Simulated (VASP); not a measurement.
Level of theory: revTPSS meta-GGA, VASP's PBE PAW potentials (set 64) (plane waves; VASP).

Input for VASP

**KPOINTS**
```
kpoints
0
gamma
6 6 6
```

### POSCAR
```
Mg2Si
1
    0.0000000000     3.2324282922     3.2324282922
    3.2324282922     0.0000000000     3.2324282922
    3.2324282922     3.2324282922     0.0000000000
Mg Si
2 1
Direct
  0.2500000000   0.2500000000   0.2500000000
  0.7500000000   0.7500000000   0.7500000000
  1.0000000000   1.0000000000   1.0000000000
```

INCAR:
```
ALGO = Normal
EDIFF = 1E-7
ENCUT = 520
ISIF = 2
ISMEAR = 0
LASPH = .True.
LCHARG = .False.
LMIXTAU = .True.
LREAL = .False.
LWAVE = .False.
METAGGA = RTPSS
NELM = 100
PREC = Accurate
SIGMA = 0.05
SYSTEM = Mg2Si
```

POTCAR, in this order: Mg Si (PBE.64 set). Program: vasp_std.

The resulting files:

### OUTCAR
```
 ion  position               nearest neighbor table
   1  0.250  0.250  0.250-   3 2.80   3 2.80   3 2.80   3 2.80   2 3.23   2 3.23   2 3.23   2 3.23
                             2 3.23   2 3.23
   2  0.750  0.750  0.750-   3 2.80   3 2.80   3 2.80   3 2.80   1 3.23   1 3.23   1 3.23   1 3.23
                             1 3.23   1 3.23
   3  0.000  0.000  0.000-   2 2.80   2 2.80   2 2.80   1 2.80   2 2.80   1 2.80   1 2.80   1 2.80
  LATTYP: Found a face centered cubic cell.
 ALAT       =     6.4648565844
 Subroutine PRICEL returns:
 Original cell was already a primitive cell.
 Subroutine GETGRP returns: Found 48 space group operations
The static configuration has the point symmetry O_h .
The dynamic configuration has the point symmetry O_h .
 Subroutine INISYM returns: Found 48 space group operations
 Subroutine IBZKPT returns following result:
 Found     16 irreducible k-points:

 Following reciprocal coordinates:
            Coordinates               Weight
  0.000000  0.000000  0.000000      1.000000
  0.166667  0.000000  0.000000      8.000000
  0.333333  0.000000  0.000000      8.000000
  0.500000  0.000000  0.000000      4.000000
  0.166667  0.166667  0.000000      6.000000
  0.333333  0.166667  0.000000     24.000000
...
```

**OSZICAR**
```
       N       E                     dE             d eps       ncg     rms          rms(c)
DAV:   1     0.750979848427E+01    0.75098E+01   -0.31284E+03   256   0.820E+02
DAV:   2    -0.118344911110E+02   -0.19344E+02   -0.19018E+02   368   0.103E+02
DAV:   3    -0.127305218926E+02   -0.89603E+00   -0.84928E+00   360   0.231E+01
DAV:   4    -0.127447695325E+02   -0.14248E-01   -0.14248E-01   416   0.280E+00
DAV:   5    -0.127449410942E+02   -0.17156E-03   -0.17156E-03   408   0.200E-01    0.475E+00
DAV:   6    -0.133190086266E+02   -0.57407E+00   -0.40914E+00   256   0.291E+01    0.319E+00
DAV:   7    -0.130332447130E+02    0.28576E+00   -0.10864E+00   304   0.911E+00    0.578E-01
DAV:   8    -0.132329825971E+02   -0.19974E+00   -0.36868E-01   256   0.851E+00    0.571E-01
DAV:   9    -0.132407179739E+02   -0.77354E-02   -0.95034E-02   272   0.493E+00    0.338E-01
DAV:  10    -0.132731394681E+02   -0.32421E-01   -0.51342E-02   272   0.323E+00    0.109E-01
DAV:  11    -0.132745961084E+02   -0.14566E-02   -0.20190E-02   256   0.183E+00    0.110E-01
DAV:  12    -0.132771239938E+02   -0.25279E-02   -0.28034E-03   288   0.618E-01    0.522E-02
DAV:  13    -0.132782803096E+02   -0.11563E-02   -0.12848E-03   304   0.274E-01    0.144E-02
DAV:  14    -0.132785091850E+02   -0.22888E-03   -0.18230E-04   312   0.204E-01    0.153E-02
DAV:  15    -0.132785050602E+02    0.41249E-05   -0.25992E-06   336   0.242E-02    0.166E-02
DAV:  16    -0.132785073568E+02   -0.22966E-05   -0.13854E-05   272   0.185E-02    0.326E-03
DAV:  17    -0.132785106469E+02   -0.32902E-05   -0.27540E-06   296   0.245E-02    0.232E-03
DAV:  18    -0.132785105562E+02    0.90755E-07   -0.16693E-07   344   0.530E-03
   1 F= -.13278511E+02 E0= -.13278462E+02  d E =-.976586E-04
```

File OUTCAR:
```
------------------------ aborting loop because EDIFF is reached ----------------------------------------
  FORCE on cell =-STRESS in cart. coord.  units (eV):
  Direction    XX          YY          ZZ          XY          YZ          ZX
  --------------------------------------------------------------------------------------
  Total       -1.2460694     -1.2460694     -1.2460694     -0.0000000      0.0000000     -0.0000000
  in kB      -29.5553506    -29.5553506    -29.5553506     -0.0000000      0.0000000     -0.0000000
  external PRESSURE =     -29.5553506 kB  Pullay stress =       0.0000000 kB
  volume of cell :       67.55
      direct lattice vectors                 reciprocal lattice vectors
     0.000000000  3.232428292  3.232428292    -0.154682472  0.154682472  0.154682472
     3.232428292  0.000000000  3.232428292     0.154682472 -0.154682472  0.154682472
     3.232428292  3.232428292  0.000000000     0.154682472  0.154682472 -0.154682472
 POSITION                                       TOTAL-FORCE (eV/Angst)
 -----------------------------------------------------------------------------------
      1.61621      1.61621      1.61621         0.000000      0.000000      0.000000
      4.84864      4.84864      4.84864        -0.000000     -0.000000     -0.000000
      0.00000      0.00000      0.00000        -0.000000     -0.000000     -0.000000
 -----------------------------------------------------------------------------------
    total drift:                                0.000000      0.000000      0.000000
  FREE ENERGIE OF THE ION-ELECTRON SYSTEM (eV)
  ---------------------------------------------------
  free  energy   TOTEN  =       -13.2785105562 eV

  energy  without entropy=      -13.2784128975  energy(sigma->0) =      -13.27846173
```
(Selected blocks of OUTCAR.)

The compound is Mg2Si in the antifluorite structure. This cell is one point of a volume scan, at 1.06 of the reference volume.
